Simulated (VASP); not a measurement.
# ScSiGe (ScSiGe in the AlB2 type) (P-6m2) in VASP: further runs, part 2 of 2

VASP 6.6.1. Earlier steps stand in the parts before.

## (4) Relaxation of cell and atoms, LDA

This run uses another cell than the first one, of 16.99 Å³/atom, 0.991 times its volume.

File INCAR:

```
SYSTEM = ScSiGe
ALGO = Normal
EDIFF = 1E-6
EDIFFG = -0.005
ENCUT = 600
GGA = CA
IBRION = 2
ISIF = 3
ISMEAR = 0
LASPH = .TRUE.
LCHARG = .FALSE.
LREAL = .FALSE.
LWAVE = .FALSE.
NELM = 100
NSW = 100
PREC = Accurate
SIGMA = 0.1
```

File KPOINTS:

```
k-points
0
G
  9 9 8
  0 0 0
```

File POSCAR:

```
ScSiGe
1.0
    4.0719493095     -0.0000027951      0.0000000000
   -2.0359722341      3.5264129425      0.0000000000
    0.0000000000      0.0000000000      3.5495585935
Sc Si Ge
1 1 1
Direct
    0.0000000000      0.0000000000      0.0000000000
    0.3333333333      0.6666666667      0.5000000000
    0.6666666667      0.3333333333      0.5000000000
```

Potentials or basis: VASP PAW LDA potentials, release 64 (Sc_sv, Si, Ge_d).

Command:

```sh
$ cat potpaw_LDA.64/Sc_sv/POTCAR potpaw_LDA.64/Si/POTCAR potpaw_LDA.64/Ge_d/POTCAR > POTCAR
$ mpirun -np 1 vasp_std > vasp.out
```

OUTCAR:

```text
SYSTEM = ScSiGe
   EDIFF = 1E-6
   EDIFFG = -0.005
   ENCUT = 600
   GGA = CA
   IBRION = 2
   ISIF = 3
   ISMEAR = 0
   LASPH = .TRUE.
   LREAL = .FALSE.
   NELM = 100
   NSW = 100
   PREC = Accurate

 ion  position               nearest neighbor table
   1  0.000  0.000  0.000-   2 2.95   3 2.95   2 2.95   3 2.95   2 2.95   2 2.95   3 2.95   3 2.95
                             3 2.95   3 2.95   2 2.95   2 2.95
   2  0.333  0.667  0.500-   3 2.35   3 2.35   3 2.35   1 2.95   1 2.95   1 2.95   1 2.95   1 2.95
                             1 2.95
   3  0.667  0.333  0.500-   2 2.35   2 2.35   2 2.35   1 2.95   1 2.95   1 2.95   1 2.95   1 2.95
                             1 2.95

  LATTYP: Found a hexagonal cell.
 ALAT       =     4.0719493095
 C/A-ratio  =     0.8717099167

  Lattice vectors:

 A1 = (   4.0719493095,  -0.0000027951,   0.0000000000)
 A2 = (  -2.0359722341,   3.5264129425,   0.0000000000)
 A3 = (   0.0000000000,   0.0000000000,   3.5495585935)

Analysis of symmetry for initial positions (statically):
=====================================================================
 Subroutine PRICEL returns:
 Original cell was already a primitive cell.

 Routine SETGRP: Setting up the symmetry group for a
 hexagonal supercell.

 Subroutine GETGRP returns: Found 12 space group operations
 (whereof 12 operations were pure point group operations)
 out of a pool of 24 trial point group operations.

The static configuration has the point symmetry D_3h.

Analysis of symmetry for dynamics (positions and initial velocities):
=====================================================================
 Subroutine PRICEL returns:
 Original cell was already a primitive cell.

 Routine SETGRP: Setting up the symmetry group for a
 hexagonal supercell.

 Subroutine GETGRP returns: Found 12 space group operations
 (whereof 12 operations were pure point group operations)
 out of a pool of 24 trial point group operations.

The dynamic configuration has the point symmetry D_3h.

 Subroutine INISYM returns: Found 12 space group operations
 (whereof 12 operations are pure point group operations),
 and found     1 'primitive' translations

----------------------------------------------------------------------------------------

                                     Primitive cell

  volume of cell :      50.9694

  direct lattice vectors                    reciprocal lattice vectors
     4.071949309 -0.000002795  0.000000000     0.245582722  0.141787026  0.000000000
    -2.035972234  3.526412942  0.000000000     0.000000195  0.283574389  0.000000000
     0.000000000  0.000000000  3.549558594     0.000000000  0.000000000  0.281725171

  length of vectors
     4.071949310  4.071949309  3.549558594     0.283574389  0.283574389  0.281725171

  position of ions in fractional coordinates (direct lattice)
     0.000000000  0.000000000  0.000000000
     0.333333333  0.666666667  0.500000000
     0.666666667  0.333333333  0.500000000

  ion indices of the primitive-cell ions
   primitive index   ion index
                 1           1
                 2           2
                 3           3

----------------------------------------------------------------------------------------

[... 30 lines left out ...]
  0.444444  0.000000  0.000000      6.000000
  0.111111  0.111111  0.000000      6.000000
[... 16 lines left out ...]
  0.333333  0.222222  0.125000     24.000000
  0.333333  0.333333  0.125000      4.000000
 [... further k-points ...]
   k-points           NKPTS =     60   k-points in BZ     NKDIM =     60   number of bands    NBANDS=     18
   number of dos      NEDOS =    301   number of ions     NIONS =      3
   total plane-waves  NPLWV =  36288
   dimension x,y,z NGX =    36 NGY =   36 NGZ =   28
   dimension x,y,z NGXF=    72 NGYF=   72 NGZF=   56
   ions per type =               1   1   1
   NGX,Y,Z   is equivalent  to a cutoff of  14.70, 14.70, 13.11 a.u.
   NGXF,Y,Z  is equivalent  to a cutoff of  29.40, 29.40, 26.23 a.u.
 SYSTEM =  ScSiGe
   PREC   = accura    normal or accurate (medium, high low for compatibility)
   ISTART =      0    job   : 0-new  1-cont  2-samecut
   ICHARG =      2    charge: 1-file 2-atom 10-const
   ISPIN  =      1    spin polarized calculation?
   LNONCOLLINEAR =      F non collinear calculations
   LSORBIT =      F    spin-orbit coupling
   LASPH  =      T    aspherical Exc in radial PAW
   ENCUT  =  600.0 eV  44.10 Ry    6.64 a.u.   8.13  8.13  7.09*2*pi/ulx,y,z
   NELM   =    100;   NELMIN=  2; NELMDL= -5     # of ELM steps
   EDIFF  = 0.1E-05   stopping-criterion for ELM
   LREAL  =      F    real-space projection
   EDIFFG = -.5E-02   stopping-criterion for IOM
   NSW    =    100    number of steps for IOM
   IBRION =      2    ionic relax: 0-MD 1-quasi-New 2-CG
   NFREE  =      1    steps in history (QN), initial steepest desc. (CG)
   ISIF   =      3    stress and relaxation
   ISYM   =      2    0-nonsym 1-usesym 2-fastsym
   POTIM  = 0.5000    time-step for ionic-motion
   TEBEG  =    0.0;   TEEND  =   0.0 temperature during run
   PSTRESS=    0.0 pullay stress
   NELECT =      29.0000    total number of electrons
   NUPDOWN=      -1.0000    fix difference up-down
   EMIN   =  10.00;   EMAX   =-10.00  energy-range for DOS
   EFERMI =   0.00;   METHOD = LEGACY
   ISMEAR =     0;   SIGMA  =   0.10  broadening in eV -4-tet -1-fermi 0-gaus
   EFERMI_NEDOS =   21; number of points for ismear=-14 and -15
   IALGO  =     38    algorithm
   IMIX   =      4    mixing-type and parameters
     AMIX     =   0.40;   BMIX     =  1.00
     AMIX_MAG =   1.60;   BMIX_MAG =  1.00
  volume/ion in A,a.u.               =      16.99       114.65
  Fermi-wavevector in a.u.,A,eV,Ry     =   1.356556  2.563518 25.038027  1.840243
  Thomas-Fermi vector in A             =   2.483549
   LORBIT       =      0    0 simple, 1 ext, 2 COOP (PROOUT), +10 PAW based schemes
   GGA     = CA    functional components
   LHFCALC =     F    Hartree Fock is set to
   AEXX    =    0.0000 exact exchange contribution
   IVDW    =     0    specifies the selected vdW correction
   LEPSILON=     F    determine dielectric tensor
   LRPA    =     F    only Hartree local field effects (RPA)
 conjugate gradient relaxation of ions
 non-spin polarized calculation
 Gauss-broadening in eV      SIGMA  =   0.10
  energy-cutoff  :      600.00
  volume of cell :       50.97
 maximum number of plane-waves:      1730
 NGX is ok and might be reduce to    36
   NGX = 17   NGY = 17   NGZ = 15

--------------------------------------- Ionic step        1  -------------------------------------------

 number of electron      29.0000003 magnetization

 Free energy of the ion-electron system (eV)
  ---------------------------------------------------
  ext. energy  EPLUGINS =         0.00000000
  ---------------------------------------------------
  free energy    TOTEN  =       -19.00331799 eV

  energy without entropy =      -18.99265800  energy(sigma->0) =      -18.99798799

------------------------ aborting loop because EDIFF is reached ----------------------------------------

  FORCE on cell =-STRESS in cart. coord.  units (eV):
  Direction    XX          YY          ZZ          XY          YZ          ZX
  --------------------------------------------------------------------------------------
  -------------------------------------------------------------------------------------
  Total        0.8233485      0.8233485     -0.1749422      0.0000000      0.0000000      0.0000000
  in kB       25.8812095     25.8812095     -5.4991479      0.0000000      0.0000000      0.0000000
  external PRESSURE =      15.4210903 kB  Pullay stress =       0.0000000 kB
[... 172 lines left out ...]
--------------------------------------- Ionic step        6  -------------------------------------------

 number of electron      28.9999995 magnetization

 Free energy of the ion-electron system (eV)
  ---------------------------------------------------
  ext. energy  EPLUGINS =         0.00000000
  ---------------------------------------------------
  free energy    TOTEN  =       -19.01353452 eV

  energy without entropy =      -19.00536426  energy(sigma->0) =      -19.00944939

 E-fermi :   7.4138     XC(G=0): -11.3748

 val. band max:        7.3570421808   @ k =   0.1111   0.1111   0.3750
 cond. band min:       7.4209247441   @ k =   0.3333   0.1111   0.2500
 fundamental gap:      0.0638825633
 Fermi energy:         7.4138431029

 k-point     1 :       0.0000    0.0000    0.0000
  band No.  band energies     occupation
      1     -41.7618      2.00000
      2     -20.7802      2.00000
      3     -20.7802      2.00000
      4     -20.6764      2.00000
      5     -17.4592      2.00000
      6     -17.4592      2.00000
[... 481 lines left out ...]
      5     -17.4612      2.00000
      6     -17.4570      2.00000
[... 10 lines left out ...]
     17       8.6674      0.00000
     18      10.9144      0.00000

 [... further k-points ...]
[... 5 lines left out ...]
  --------------------------------------------------------------------------------------
  -------------------------------------------------------------------------------------
  Total       -0.0098404     -0.0098404      0.0064920     -0.0000000      0.0000000      0.0000000
  in kB       -0.3054664     -0.3054664      0.2015252     -0.0000000      0.0000000      0.0000000
  external PRESSURE =      -0.1364692 kB  Pullay stress =       0.0000000 kB
[... 18 lines left out ...]
  FREE ENERGIE OF THE ION-ELECTRON SYSTEM (eV)
  ---------------------------------------------------
  free  energy   TOTEN  =       -19.0135345191 eV

  energy  without entropy=      -19.0053642646  energy(sigma->0) =      -19.00944939

 reached required accuracy - stopping structural energy minimisation
```

OSZICAR:

```text
N       E                     dE             d eps       ncg     rms          rms(c)
DAV:   1     0.270918395405E+03    0.27092E+03   -0.14940E+04  2174   0.336E+03
DAV:   2     0.101462932083E+02   -0.26077E+03   -0.25746E+03  2184   0.708E+02
DAV:   3    -0.195355521721E+02   -0.29682E+02   -0.28839E+02  2966   0.188E+02
DAV:   4    -0.207616650457E+02   -0.12261E+01   -0.11684E+01  3152   0.392E+01
[... 46 lines left out ...]
       N       E                     dE             d eps       ncg     rms          rms(c)
DAV:   1    -0.190135827163E+02   -0.50197E-04   -0.16541E-03  2694   0.750E-01    0.455E-02
DAV:   2    -0.190135498984E+02    0.32818E-04   -0.13839E-04  3240   0.219E-01    0.236E-02
DAV:   3    -0.190135350868E+02    0.14812E-04   -0.30287E-05  3648   0.759E-02    0.633E-03
DAV:   4    -0.190135345191E+02    0.56770E-06   -0.12973E-06  1672   0.186E-02
   6 F= -.19013535E+02 E0= -.19009449E+02  d E =-.131586E-02
```

It took 1.9 min on 1 thread of Intel Xeon 6975P-C (Granite Rapids), shared host; peak memory 0.22 GiB.

What came out:

| Property | Result |
| --- | --- |
| Free energy | -19.0135 eV |
| Relaxed volume | 17.20 Å³/atom |
| Relaxed cell | a = 4.118 Å, b = 4.118 Å, c = 3.514 Å, α = 90.00°, β = 90.00°, γ = 120.00° |
| Space group after relaxing (to 0.05 Å) | P-6m2 (No. 187) |
| Energy gained by relaxing | 3.4 meV/atom |
| Ionic steps | 6 |
| Pressure after relaxing | 0.0 GPa |

Step by step:
```tsv
step	energy change (eV)	largest force (eV/Å)	pressure (GPa)	volume (Å³)
1	0.0000	0.0000	1.54	50.97
2	-0.0083	0.0000	-0.89	52.18
3	-0.0089	0.0000	-0.44	51.94
4	-0.0101	0.0000	-0.14	51.70
5	-0.0102	0.0000	-0.08	51.63
6	-0.0102	0.0000	-0.01	51.61
```

Final structure:
```xyz
3
Lattice="4.1183 0.0000 0.0000 -2.0591 3.5665 0.0000 0.0000 0.0000 3.5140" Properties=species:S:1:pos:R:3 pbc="T T T"
Sc   -2.0591    3.5665    0.0000
Si    0.0000    2.3777    1.7570
Ge    2.0591    1.1888    1.7570
```

Levels at points of the mesh, in eV from the Fermi level:
```
           k point  band 10  band 11  band 12  band 13  band 14  band 15  band 16  band 17  band 18
(0.00, 0.00, 0.00)   -12.82    -3.61    -3.61    -2.28    -0.90    -0.87     0.89     0.89     1.76
(0.00, 0.00, 0.50)   -11.50    -6.39    -2.15    -2.15    -1.22    -1.22    -0.65     0.31     0.31
```

## (5) Relaxation of cell and atoms, LDA

File INCAR:

```
SYSTEM = ScSiGe
PREC     = Accurate       ! precision mode
ENCUT    = 600            ! plane-wave cutoff, eV
EDIFF    = 1E-6           ! SCF threshold, eV
ISMEAR   = 1              ! smearing method
SIGMA    = 0.2            ! smearing width, eV
LREAL    = .FALSE.        ! projectors in reciprocal space
LASPH    = .TRUE.         ! aspherical terms in the spheres
NELM     = 100            ! most SCF steps
ALGO     = Normal         ! electronic algorithm
ISIF     = 3              ! what is computed and relaxed
LWAVE    = .FALSE.        ! write WAVECAR
LCHARG   = .FALSE.        ! write CHGCAR
IBRION   = 2              ! ionic algorithm
NSW      = 80             ! ionic steps
EDIFFG   = -0.001         ! ionic threshold
```

File KPOINTS:

```
regular mesh
0
G
  9 9 8
  0 0 0
```

File POSCAR:

```
ScSiGe
1.0
    4.1140340143     -0.0000028240      0.0000000000
   -2.0570145615      3.5628593804      0.0000000000
    0.0000000000      0.0000000000      3.5104330030
Sc Si Ge
1 1 1
Direct
    0.0000000000      0.0000000000      0.0000000000
    0.3333333333      0.6666666667      0.5000000000
    0.6666666667      0.3333333333      0.5000000000
```

Command:

```sh
$ cat potpaw_LDA.64/Sc_sv/POTCAR potpaw_LDA.64/Si/POTCAR potpaw_LDA.64/Ge_d/POTCAR > POTCAR
$ mpirun -np 1 vasp_std > vasp.out
```

Run time: 2.1 min. Hardware: 1 thread of Intel Xeon 6975P-C (Granite Rapids), shared host; peak memory 0.22 GiB.

Results (log left out):

```
Free energy                            : -19.0096 eV
Relaxed volume                         : 17.20 Å³/atom
Relaxed cell                           : a = 4.116 Å, b = 4.116 Å, c = 3.516 Å, α = 90.00°, β = 90.00°, γ = 120.00°
Space group after relaxing (to 0.05 Å) : P-6m2 (No. 187)
Energy gained by relaxing              : 0.0 meV/atom
Ionic steps                            : 14
Pressure after relaxing                : 0.0 GPa
```

Final structure:
```cif
data_structure
_symmetry_space_group_name_H-M 'P 1'
_symmetry_Int_Tables_number 1
_cell_length_a 4.1159
_cell_length_b 4.1159
_cell_length_c 3.5162
_cell_angle_alpha 90.000
_cell_angle_beta 90.000
_cell_angle_gamma 120.000
_cell_volume 51.59
loop_
_atom_site_label
_atom_site_type_symbol
_atom_site_fract_x
_atom_site_fract_y
_atom_site_fract_z
_atom_site_occupancy
Sc1 Sc 0.00000 0.00000 0.00000 1
Si1 Si 0.33333 0.66667 0.50000 1
Ge1 Ge 0.66667 0.33333 0.50000 1
```

Levels at points of the mesh, in eV from the Fermi level:
| k point | band 12 | band 13 | band 14 | band 15 | band 16 | band 17 |
| --- | --- | --- | --- | --- | --- | --- |
| (0.00, 0.00, 0.00) | -3.62 | -2.27 | -0.92 | -0.88 | 0.89 | 0.89 |
| (0.00, 0.00, 0.50) | -2.16 | -2.16 | -1.22 | -1.22 | -0.64 | 0.31 |

## (6) Summary

| task | cell | cutoff (eV) | smearing | gap on the mesh (eV) | pressure (GPa) | relaxed volume (Å³/atom) |
| --- | --- | --- | --- | --- | --- | --- |
| single point | a = 4.114, b = 4.114, c = 3.510 Å, angles 90.0, 90.0, 120.0°, 3 atoms | 520 | gaussian 0.1 eV | none | 0.2 | - |
| single point | a = 4.113, b = 4.113, c = 3.512 Å, angles 90.0, 90.0, 120.0°, 3 atoms | 520 | methfessel-paxton 0.2 eV | none | 0.2 | - |
| relaxation of cell and atoms | relaxed from a = 4.072, b = 4.072, c = 3.550 Å, angles 90.0, 90.0, 120.0°, 3 atoms | 600 | gaussian 0.1 eV | none | 0.0 | 17.20 |
| relaxation of cell and atoms | relaxed from a = 4.114, b = 4.114, c = 3.510 Å, angles 90.0, 90.0, 120.0°, 3 atoms | 600 | methfessel-paxton 0.2 eV | none | 0.0 | 17.20 |

Alike in all rows: level LDA; potentials or basis VASP PAW LDA potentials, release 64 (Sc_sv, Si, Ge_d); no spin polarisation; k mesh 9 × 9 × 8.

Total energies depend on the potentials used, so only differences within one code and one set of settings carry meaning.
